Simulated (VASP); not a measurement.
Data:

```xyz
1
Lattice="-1.6359 1.6359 1.6359 1.6359 -1.6359 1.6359 1.6359 1.6359 -1.6359" Properties=species:S:1:pos:R:3 pbc="T T T"
Ta     0.0000     0.0000     0.0000
```

Level of theory: r2SCAN meta-GGA, VASP's PBE PAW potentials (set 64) (plane waves; VASP). Run with 520 eV cut-off, 15×15×15 Γ-centred mesh, first-order Methfessel-Paxton smearing of 0.10 eV, potentials Ta_pv.

Problem. The job: Ta (bcc), 1 atom, r2SCAN, static run, 520 eV, 15×15×15 Γ-centred mesh. Roughly how much core time does it take on a busy server core?

Solution. About 30 core-seconds (one run on a shared machine, a rough figure). It had 120 irreducible k-points, 9 bands, up to 482 plane waves and 19 electronic steps.

The compound is Ta in the bcc structure. This cell is one point of a volume scan, at 0.97 of the reference volume.
